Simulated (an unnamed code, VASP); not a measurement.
# Cross-check of WSO (2H-WOS monolayer) between VASP and the unnamed code

Aim: how closely do two programs agree when they are given the same cell, functional and k mesh? The cell is taken from a series of runs on this material, whose earlier steps may have relaxed, scaled, displaced or heated it; both programs get it as it stands.

Method: plane waves, with VASP 6.6.1 beside it; PBE with D3(BJ), in the unnamed code.

### 1. The structure

The cell holds 3 atoms: 1 S, 1 W and 1 O. Its edges and angles: a = 2.989 Å, b = 2.989 Å, c = 20.807 Å, α = 90.0°, β = 90.0°, γ = 120.0°. Vacuum lies along c.

### 2. VASP: single point, PBE with D3(BJ)

A single point takes one fixed geometry, so differences don't come from the geometry; what else differs is listed under the comparison.

Lines of VASP's logs that name or quote its potential files are left out.

File INCAR:

```
SYSTEM = WSO
PREC = Accurate
ENCUT = 520
EDIFF = 1E-06
NELM = 120
ISMEAR = -1
SIGMA = 0.02585
LREAL = .FALSE.
ALGO = Normal
GGA = PE
IVDW = 12
NBANDS = 15
LASPH = .TRUE.
LORBIT = 11
LWAVE = .FALSE.
LCHARG = .FALSE.
ISIF = 2
LDIPOL = .TRUE.
IDIPOL = 3
DIPOL = 0.5 0.5 0.504
LVHAR = .TRUE.
GGA_COMPAT = .FALSE.
EFERMI = MIDGAP
NELMDL = -8
```

File POSCAR:

```
WSO
1.0
    2.9890718129      0.0000000000      0.0000000000
   -1.4945359065      2.5886121237      0.0000000000
    0.0000000000      0.0000000000     20.8066099456
S W O
1 1 1
Direct
    0.3333333333      0.6666666667      0.4325548479
    1.0000000000      0.0000000000      0.5112322916
    0.3333333333      0.6666666667      0.5674451521
```

File KPOINTS:

```
Automatic mesh
0
Gamma
18 18 1
0 0 0
```

Potentials, in the order of the species: S, W and O (PBE family, release 64).

On the command line:

```
mpirun -np 1 vasp_std
```

Numbers of over 12 decimals in the logs are rounded to 6 here.

The program printed:

```text
[banner, memory and clock lines left out]
running    1 mpi-ranks, on    1 nodes
 distrk:  each k-point on    1 cores,    1 groups
 distr:  one band on    1 cores,    1 groups

 POSCAR found type information on POSCAR S W O
 POSCAR found :  3 types and       3 ions
 LDA part: xc-table for (Slater+PW92), standard interpolation
 POSCAR, INCAR and KPOINTS ok, starting setup
 FFT: planning ... GRIDC
 FFT: planning ... GRID_SOFT
 FFT: planning ... GRID
 WAVECAR not read
 entering main loop
       N       E                     dE             d eps       ncg     rms          rms(c)
DAV:   1     0.145692946688E+03    0.14569E+03   -0.67306E+03  1118   0.912E+02
DAV:   2    -0.111274545917E+02   -0.15682E+03   -0.14468E+03  1794   0.203E+02
DAV:   3    -0.287155377295E+02   -0.17588E+02   -0.17397E+02  1587   0.827E+01
DAV:   4    -0.290214851373E+02   -0.30595E+00   -0.30498E+00  1405   0.127E+01
DAV:   5    -0.290270941855E+02   -0.56090E-02   -0.56074E-02  1546   0.155E+00
DAV:   6    -0.290272705076E+02   -0.17632E-03   -0.17632E-03  1487   0.273E-01
DAV:   7    -0.290272767024E+02   -0.61947E-05   -0.61947E-05  1582   0.454E-02
DAV:   8    -0.290272769970E+02   -0.29463E-06   -0.29465E-06  1366   0.947E-03    0.325E+01
DAV:   9    -0.263030315227E+02    0.27242E+01   -0.10922E+01  1615   0.309E+01    0.125E+01
DAV:  10    -0.261087721990E+02    0.19426E+00   -0.28673E+00  1621   0.174E+01    0.933E+00
DAV:  11    -0.259078880159E+02    0.20088E+00   -0.48964E-01  1667   0.796E+00    0.921E-01
DAV:  12    -0.259108124685E+02   -0.29245E-02   -0.10992E-01  1474   0.236E+00    0.907E-01
DAV:  13    -0.259103588640E+02    0.45360E-03   -0.25862E-03  1600   0.398E-01    0.577E-01
DAV:  14    -0.259088462072E+02    0.15127E-02   -0.35739E-03  1693   0.478E-01    0.399E-01
[...]
DAV:  21    -0.259089935436E+02   -0.75997E-05   -0.13829E-06  1360   0.115E-02    0.250E-02
DAV:  22    -0.259090137059E+02   -0.20162E-04   -0.49718E-06  1418   0.162E-02    0.118E-02
DAV:  23    -0.259090177972E+02   -0.40913E-05   -0.41761E-07  1262   0.516E-03    0.119E-02
DAV:  24    -0.259090207336E+02   -0.29364E-05   -0.23851E-07  1157   0.279E-03    0.112E-02
DAV:  25    -0.259090221521E+02   -0.14185E-05   -0.72404E-08  1325   0.180E-03    0.565E-03
DAV:  26    -0.259090233895E+02   -0.12374E-05   -0.13046E-07  1262   0.269E-03    0.302E-03
DAV:  27    -0.259090243948E+02   -0.10053E-05   -0.81059E-08  1227   0.196E-03    0.103E-03
DAV:  28    -0.259090248273E+02   -0.43249E-06   -0.21572E-08  1227   0.108E-03
   1 F= -.26605887E+02 E0= -.26605887E+02  d E =-.462606E-15
```

OUTCAR, selected parts (step 2):

```text
ion  position               nearest neighbor table
   1  0.333  0.667  0.433-   2 2.38   2 2.38   2 2.38
   2  0.000  0.000  0.511-   3 2.08   3 2.08   3 2.08   1 2.38   1 2.38   1 2.38
   3  0.333  0.667  0.567-   2 2.08   2 2.08   2 2.08

  LATTYP: Found a hexagonal cell.
 ALAT       =     2.9890718129
 C/A-ratio  =     6.9608932966

 Subroutine GETGRP returns: Found  6 space group operations
 (whereof  6 operations were pure point group operations)

The static configuration has the point symmetry C_3v.

 Found     37 irreducible k-points:

   k-points           NKPTS =     37   k-points in BZ     NKDIM =     37   number of bands    NBANDS=     15

   dimension x,y,z NGX =    24 NGY =   24 NGZ =  160
   dimension x,y,z NGXF=    48 NGYF=   48 NGZF=  320

   ENCUT  =  520.0 eV  38.22 Ry    6.18 a.u.   5.56  5.56 38.69*2*pi/ulx,y,z

   NELECT =      18.0000    total number of electrons

 k-points in reciprocal lattice and weights: Automatic mesh
   0.00000000  0.00000000  0.00000000       0.003
   0.05555556  0.00000000  0.00000000       0.019
   0.11111111  0.00000000  0.00000000       0.019
   0.16666667  0.00000000  0.00000000       0.019
   0.22222222  0.00000000  0.00000000       0.019
   0.27777778  0.00000000  0.00000000       0.019
   0.33333333  0.00000000  0.00000000       0.019
   0.38888889  0.00000000  0.00000000       0.019
   0.44444444  0.00000000  0.00000000       0.019
[...]
0.33333333  0.27777778  0.00000000       0.037
   0.33333333  0.33333333  0.00000000       0.006

 dipolmoment           0.000000      0.000000      0.076136 electrons x Angstroem

 average (electrostatic) potential at core
       1 -94.8374       2 -49.1884       3 -78.7161

 E-fermi :  -1.7764

 k-point     1 :       0.0000    0.0000    0.0000
  band No.  band energies     occupation
    ...
      5      -7.6958      2.00000
      6      -6.0969      2.00000
      7      -4.7529      2.00000
      8      -4.7529      2.00000
      9      -2.5890      2.00000
     10      -0.1997      0.00000
     11      -0.1997      0.00000
     12       0.3391      0.00000
     13       0.3391      0.00000
     14       1.2917      0.00000
    ...

 k-point     2 :       0.0556    0.0000    0.0000
  band No.  band energies     occupation
    ...
      5      -7.6642      2.00000
      6      -6.0812      2.00000
      7      -4.8753      2.00000
      8      -4.8063      2.00000
      9      -2.6410      2.00000
     10      -0.2634      0.00000
     11      -0.1950      0.00000
     12       0.2376      0.00000
     13       0.4030      0.00000
     14       1.4696      0.00000
    ...

 k-point     3 :       0.1111    0.0000    0.0000
  band No.  band energies     occupation
    ...
      5      -7.5818      2.00000
      6      -6.1222      2.00000
      7      -5.1474      2.00000
      8      -4.9366      2.00000
      9      -2.8262      2.00000
     10      -0.3793      0.00000
     11      -0.2089      0.00000
     12       0.0607      0.00000
     13       0.6065      0.00000
     14       1.8359      0.00000
    ...

 Edisp (eV)   -0.69686

  Total      -0.14751    -0.14751    -0.05501     0.00000     0.00000     0.00000
  in kB      -1.46802    -1.46802    -0.54742     0.00000     0.00000     0.00000
  external pressure =       -1.16 kB  Pullay stress =        0.00 kB

  energy-cutoff  :      520.00
  volume of cell :      160.99
      direct lattice vectors                 reciprocal lattice vectors
     2.989071813  0.000000000  0.000000000     0.334552016  0.193153696  0.000000000
    -1.494535906  2.588612124  0.000000000     0.000000000  0.386307393  0.000000000
     0.000000000  0.000000000 20.806609946     0.000000000  0.000000000  0.048061650

 POSITION                                       TOTAL-FORCE (eV/Angst)
 -----------------------------------------------------------------------------------
     -0.00000      1.72574      9.00000        -0.000000      0.000000      0.055611
      0.00000      0.00000     10.63701        -0.000000      0.000000     -0.122031
     -0.00000      1.72574     11.80661         0.000000     -0.000000      0.066419
 -----------------------------------------------------------------------------------
    total drift:                                0.000000     -0.000000      0.000259

  FREE ENERGIE OF THE ION-ELECTRON SYSTEM (eV)
  ---------------------------------------------------
  free  energy   TOTEN  =       -26.6058869076 eV

  energy  without entropy=      -26.6058869076  energy(sigma->0) =      -26.60588691

 vacuum level on the upper side and lower side of the slab         3.966         2.185

 total charge
# of ion       s       p       d       tot
------------------------------------------
    1        1.365   2.379   0.000   3.744
    2        0.569   0.778   4.239   5.586
    3        1.576   3.401   0.000   4.978
--------------------------------------------------
tot          3.510   6.558   4.239  14.307

[... 3 further parts left out ...]
```

### 3. The unnamed code: single point, PBE with D3(BJ)

The unnamed code runs on its PAW soft_1 files.

The same cell, functional, mesh and smearing now go to the unnamed code, which takes its cutoff from its data sets.

File input.yaml:

```yaml
crystal:
  lattice:
    - [2.9890718129, 0.0, 0.0]
    - [-1.4945359065, 2.5886121237, 0.0]
    - [0.0, 0.0, 20.8066099456]
  atoms:
    - { symbol: S, position: [0.3333333333, 0.6666666667, 0.4325548479] }
    - { symbol: W, position: [0.0, 0.0, 0.5112322916] }
    - { symbol: O, position: [0.3333333333, 0.6666666667, 0.5674451521] }
kpoints:
  mp_grid: { grid: [18, 18, 1] }
  band_path:
    path: [[0, 0, 0], [0.5, 0, 0], [0.33333333, 0.33333333, 0], [0, 0, 0]]
    npoints: 16
hamiltonian:
  xc: pbe
  dispersion: d3bj
  pseudopotentials: { kind: paw, paw: { folder: soft_1 } }
scf:
  occupations: { method: fermi_dirac, width: 0.02585 }
  convergence: { dr2_threshold: 1.0e-10 }
efield:
  axis: 3
  dipole_correction: true
  ramp_position: 0.97
  ramp_width: 0.06
  amplitude: 0
output:
  dos: { projected: true, e_range: [-6, 5] }
  write_potential: true
  write_density: true
  volumetric_format: npy
  elf: true
```

On the command line:

```
dft run input.yaml --threads 2 --pin off --max-ram 3072MiB --backend cpu --events-out ev --progress --plain --runs-dir out
```

The program printed:

```text
Engine: dft, x86_64-unknown-linux-gnu
Pseudopotentials: kind: paw
Pseudopotential: S, paw, valence charge 6, recommended cutoff 420 eV (normal), soft_1/S.paw
Pseudopotential: W, paw, valence charge 14, recommended cutoff 420 eV (normal), soft_1/W.paw
Pseudopotential: O, paw, valence charge 6, recommended cutoff 420 eV (normal), soft_1/O.paw
Functional definition: PBE
  parameter kappa = 0.804
  parameter beta = 0.066725
  exchange = pbe_x(kappa = kappa, mu = beta*pi^2/3)
  correlation = pbe_c(beta = beta)
Crystal: 3 atoms, lattice volume = 160.992 Å³
Basis set: ecut = 420 eV, 3057 PW (Γ)
Bands: 17, of which v1, the nominal top of the filled ones, is band 13 counted from 1 (12 counted from 0)
Symmetry: 6 space group operations
Space group: P3m1 (ITA 156), of the structure as read, at distance tolerance 5.4e-5 Å
k-points: 37 of 324 (time reversal used)
Non-local potential: S, projectors of the file, l = 0: 2, l = 1: 2, l = 2: 1
Non-local potential: W, projectors of the file, l = 0: 3, l = 1: 2, l = 2: 2, l = 3: 1
Non-local potential: O, projectors of the file, l = 0: 2, l = 1: 2, l = 2: 1
PAW form: soft (Blöchl's): semilocal exchange-correlation on the pseudo side does not see the compensation charge
PAW one-centre angular grid: S, 110 points (default); XC on 64 Gauss nodes
PAW one-centre angular grid: W, 590 points (default); XC on 64 Gauss nodes
PAW one-centre angular grid: O, 110 points (default); XC on 64 Gauss nodes
Initial density: superposition of atomic densities (neutral atoms: chi_scale 0, normalization atom)
Initial wavefunctions: pseudopotential atomic-orbital guess
Functional: x = pbe(κ = 0.804, μ = 0.219515), c = pbe(β = 0.066725)
SCF iter   1: F=—  HF=-11859.060624 eV  |F-HF|=—  |Δ(HF+E_count)|=         —  Δρ=6.07e-2  dr2=6.88e0  ethr=3.10e-3  p=0.000 e·Å  D=3.04e-8 V/Å  ΔV_dip=-0.00 eV  dr2_dipole=2.22e-1  V_vac-E_F(+/−)=5.71/5.71 eV  ⟨swp⟩=11.0  Hψ=5064  notcnv=0
efield: sawtooth ramp at fractional position 0.9700 (set: `efield.ramp_position`, or a place that a band, a saddle search or an elastic batch's reference lends), width 0.0600; the density the first Hamiltonian is built on has a dipole p = 0.000 e·Å; the dipole correction subtracts the counter field D = 3.04e-8 V/Å, which shifts the + side's vacuum level by -0.00 eV against the − side's; the planar-averaged density in the ramp window peaks in size at 4.3e-7 e/Å³
preconditioner: auto → none  [insulator: Δε(μ)=2.223 eV  Ē_g=11.140 eV  σ=0.026 eV  W_gap=1.00  n_scr=12 (ndim 8)  ℏωp=12.4 eV  f_vac=0.699  D(μ)=0.00/eV (n_scr^D=0)  ε∞_Penn≈2.2]
SCF iter   2: F=—  HF=-11861.192029 eV  |F-HF|=—  |Δ(HF+E_count)|=    2.13e0  Δρ=1.08e-1  dr2=4.29e1  ethr=3.10e-3  p=-0.314 e·Å  D=-3.53e-1 V/Å  ΔV_dip=7.35 eV  dr2_dipole=6.30e0  V_vac-E_F(+/−)=8.60/1.25 eV  ⟨swp⟩=5.6  Hψ=2426  notcnv=0  recentre
preconditioner: auto → LDOS  [metal: Δε(μ)=0.039 eV  Ē_g=9.447 eV  σ=0.026 eV  W_gap=0.33  n_scr=12 (ndim 8)  ℏωp=12.4 eV  f_vac=0.707  D(μ)=2.10/eV (n_scr^D=10)  β→1.0]
SCF iter   3: F=—  HF=-11857.908815 eV  |F-HF|=—  |Δ(HF+E_count)|=    3.28e0  Δρ=3.26e-2  dr2=2.18e0  ethr=3.10e-3  p=-0.024 e·Å  D=-2.75e-2 V/Å  ΔV_dip=0.57 eV  dr2_dipole=7.38e-2  V_vac-E_F(+/−)=5.49/4.92 eV  ⟨swp⟩=4.9  Hψ=2115  notcnv=0
SCF iter   4: F=—  HF=-11857.723678 eV  |F-HF|=—  |Δ(HF+E_count)|=   1.85e-1  Δρ=1.39e-2  dr2=2.02e0  ethr=3.10e-3  p=0.004 e·Å  D=4.17e-3 V/Å  ΔV_dip=-0.09 eV  dr2_dipole=3.13e-1  V_vac-E_F(+/−)=5.64/5.73 eV  ⟨swp⟩=3.8  Hψ=1824  notcnv=0
SCF iter   5: F=—  HF=-11857.477996 eV  |F-HF|=—  |Δ(HF+E_count)|=   2.46e-1  Δρ=5.72e-3  dr2=7.31e-2  ethr=3.10e-3  p=-0.073 e·Å  D=-8.21e-2 V/Å  ΔV_dip=1.71 eV  dr2_dipole=2.77e-3  V_vac-E_F(+/−)=5.67/3.96 eV  ⟨swp⟩=3.1  Hψ=1197  notcnv=0
SCF iter   6: F=—  HF=-11857.473492 eV  |F-HF|=—  |Δ(HF+E_count)|=   4.50e-3  Δρ=1.25e-3  dr2=1.29e-2  ethr=2.81e-4  p=-0.079 e·Å  D=-8.92e-2 V/Å  ΔV_dip=1.86 eV  dr2_dipole=2.85e-3  V_vac-E_F(+/−)=5.75/3.89 eV  ⟨swp⟩=2.4  Hψ=1082  notcnv=0
SCF iter   7: F=—  HF=-11857.472233 eV  |F-HF|=—  |Δ(HF+E_count)|=   1.26e-3  Δρ=4.92e-4  dr2=9.46e-4  ethr=4.96e-5  p=-0.072 e·Å  D=-8.13e-2 V/Å  ΔV_dip=1.69 eV  dr2_dipole=1.44e-4  V_vac-E_F(+/−)=5.68/3.99 eV  ⟨swp⟩=2.6  Hψ=905  notcnv=0
SCF iter   8: F=—  HF=-11857.472250 eV  |F-HF|=—  |Δ(HF+E_count)|=   1.74e-5  Δρ=1.18e-4  dr2=3.32e-5  ethr=3.64e-6  p=-0.070 e·Å  D=-7.90e-2 V/Å  ΔV_dip=1.64 eV  dr2_dipole=4.77e-6  V_vac-E_F(+/−)=5.64/4.00 eV  ⟨swp⟩=2.3  Hψ=937  notcnv=0
SCF iter   9: F=—  HF=-11857.472262 eV  |F-HF|=—  |Δ(HF+E_count)|=   1.16e-5  Δρ=2.47e-5  dr2=6.35e-7  ethr=1.28e-7  p=-0.070 e·Å  D=-7.92e-2 V/Å  ΔV_dip=1.65 eV  dr2_dipole=4.04e-10  V_vac-E_F(+/−)=5.65/4.00 eV  ⟨swp⟩=2.9  Hψ=1089  notcnv=0
SCF iter  10: F=—  HF=-11857.472264 eV  |F-HF|=—  |Δ(HF+E_count)|=   1.61e-6  Δρ=1.11e-5  dr2=4.95e-7  ethr=2.44e-9  p=-0.071 e·Å  D=-7.93e-2 V/Å  ΔV_dip=1.65 eV  dr2_dipole=7.53e-8  V_vac-E_F(+/−)=5.65/4.00 eV  ⟨swp⟩=2.9  Hψ=1357  notcnv=0
SCF iter  11: F=—  HF=-11857.472264 eV  |F-HF|=—  |Δ(HF+E_count)|=   1.65e-8  Δρ=1.48e-6  dr2=4.35e-9  ethr=1.90e-9  p=-0.071 e·Å  D=-7.93e-2 V/Å  ΔV_dip=1.65 eV  dr2_dipole=3.05e-10  V_vac-E_F(+/−)=5.65/4.00 eV  ⟨swp⟩=2.1  Hψ=728  notcnv=0
SCF iter  12: F=—  HF=-11857.472264 eV  |F-HF|=—  |Δ(HF+E_count)|=   5.30e-9  Δρ=8.50e-7  dr2=1.90e-9  ethr=1.67e-11  p=-0.071 e·Å  D=-7.93e-2 V/Å  ΔV_dip=1.65 eV  dr2_dipole=1.42e-12  V_vac-E_F(+/−)=5.65/4.00 eV  ⟨swp⟩=3.5  Hψ=1396  notcnv=0
SCF iter  13: F=—  HF=-11857.472264 eV  |F-HF|=—  |Δ(HF+E_count)|=  6.75e-10  Δρ=3.75e-7  dr2=3.76e-10  ethr=7.29e-12  p=-0.071 e·Å  D=-7.93e-2 V/Å  ΔV_dip=1.65 eV  dr2_dipole=5.69e-11  V_vac-E_F(+/−)=5.65/4.00 eV  ⟨swp⟩=2.1  Hψ=932  notcnv=0
SCF iter  14: F=-11857.472264 eV  HF=-11857.472264 eV  |F-HF|=1.46e-11  |Δ(HF+E_count)|=  8.37e-11  Δρ=7.26e-8  dr2=9.07e-12  ethr=1.00e-12  p=-0.071 e·Å  D=-7.93e-2 V/Å  ΔV_dip=1.65 eV  dr2_dipole=1.98e-13  V_vac-E_F(+/−)=5.65/4.00 eV  ⟨swp⟩=4.6  Hψ=2319  notcnv=0
SCF 1 converged in 14 iterations: F = -11857.472264 eV  dr2 = 9.07e-12
  greatest PAW one-centre occupation: 0.999 electrons in one spin orbital (limit 2), on the W atom at site 1 (counted from 0), in its partial waves of l = 0
NSCF: frozen V_eff on 49 k-points
efield: sawtooth ramp at fractional position 0.9700 (kept from the solve that this one continues, or follows in the run), width 0.0600; the density the first Hamiltonian is built on has a dipole p = -0.071 e·Å; the dipole correction subtracts the counter field D = -7.93e-2 V/Å, which shifts the + side's vacuum level by +1.65 eV against the − side's; the planar-averaged density in the ramp window peaks in size at 8.0e-7 e/Å³
WARN: The output density's exchange-correlation potential varies sharply where the density is thin. Do not read a vacuum level from v_tot or v_xc, or from such a field of the output density. On a cell that repeats whose density bears no net charge and no dipole along the vacuum's axis use v_es (v_loc + v_h of the components); under efield.dipole_correction with no amplitude use v_es + v_field, which holds any externa [...]
SCF converged after 14 iterations
Free energy (F): -11857.472264 eV
Harris-Foulkes:  -11857.472264 eV  (|F-HF|=1.46e-11)
Internal energy: -11857.472264 eV  (E = F + TS)
E sigma→0 (E₀):  -11857.472264 eV
Fermi energy:    -0.007173 eV
Dipole field:    D = -0.079257 V/Å  (p = -0.070514 e·Å, saw-weighted, corrected)
Work function:   Φ+ = 5.6458 eV   Φ− = 3.9968 eV
Levels:          The Fermi level and band energies are counted from a zero that moves with the ramp; work functions are not
--- Per-component energies (eV) ---
  E_band       = -531.014126
  E_kinetic    = 695.604841
  E_local      = -19634.492038  (includes V_loc(G=0)·N_el)
  E_nonlocal   = 61.373127
  E_hartree    = 9482.781231
  E_xc         = -428.150608
  E_vxc        = -405.398817  (∫ρ·V_xc dr)
  E_paw        = -9348.159956  (= ΣΔE_a)
  E_vpaw       = -213.929360  (= ΣTr[D̂ρ^β])
  E_aug_tail   = 0.000897  (compensation charges beyond the density's cutoff)
  E_efield     = 0.002794  (sawtooth field / dipole correction)
  E_vefield    = 0.264907  (∫n·V_field dr)
  E_ewald      = 7314.264375
  E_disp       = -0.696926  (pairwise vdW)
  E_smearing   = -0.000000  (= −TS)
  E_closure    = 0.000000  (closes the sum)
  Σ components = -11857.472264   (vs F -11857.472264, Δ=0.00e0)
--- Band table (eV; the first three rows and the last of 37) ---
  k-point 0: bands = [... 9 lower, -4.3457, -2.9872, -2.9872, -0.8383, 1.5689, 1.5689, 2.1267, 2.1267]
  k-point 1: bands = [... 9 lower, -4.3308, -3.1109, -3.0395, -0.8894, 1.5042, 1.5743, 2.0250, 2.1911]
  k-point 2: bands = [... 9 lower, -4.3752, -3.3832, -3.1669, -1.0731, 1.3916, 1.5631, 1.8435, 2.3956]
  k-point 36: bands = [... 9 lower, -5.8414, -5.0240, -4.0461, -1.7424, 0.8282, 2.3406, 3.2528, 4.0398]
```

Run time: 6.4 s. Hardware: 2 threads of Intel Xeon 6975P-C (Granite Rapids), shared host; peak memory 0.49 GiB.

In the SCF lines HF is the Harris–Foulkes energy and dr2 the Hartree energy of the density residual, in eV; the loop may stop once dr2 is under the threshold and the program's other checks hold. Hψ counts applications of the Hamiltonian.

### 4. Side by side

Known differences besides the potentials themselves: the data sets hold 26 valence electrons in the unnamed code (on its PAW soft_1 files) and 18 in VASP; the cutoff is 420 eV in the unnamed code and 520 eV in VASP. Total energies have different zeros and are not compared.

Compared:

```
              quantity  unnamed  VASP  difference
gap on the k mesh (eV)   1.667  1.625      +0.041
```

A gap on the mesh is an upper bound, since the band edges may lie between its points; neither run holds spin-orbit coupling, which can move the band edges of a compound of W. Where the cell holds vacuum, a pressure given here is an average over it and none of the material.

### 5. What came out

| Item | Value |
| --- | --- |
| difference in gap on the k mesh (single point, PBE with D3(BJ)) | 0.041 eV |

What this shows: The difference in gap on the k mesh is 0.041 eV (single point, PBE with D3(BJ)), within the 0.08 eV picked in this series as the mark of a large difference. The data sets hold unlike numbers of valence electrons (26 in the unnamed code and 18 in VASP), so part of the differences may come from the potentials. How closely two codes agree says nothing of how well the functional describes the real material.

[Lines on the potential files, build, host, timing and source positions are cut from VASP's logs without a mark.]

[Logs are printed without paths, hosts, clocks, repeated set-up lines and the standing remarks that a program may print on its own settings, such as how far it seeks lower states.]

[Hosts, paths, dates, database ids (printed as entryN), source tags and the programs' standing remarks are cut or masked in the printed files.]

[VASP runs that did not converge can be left out without a line of their own.]
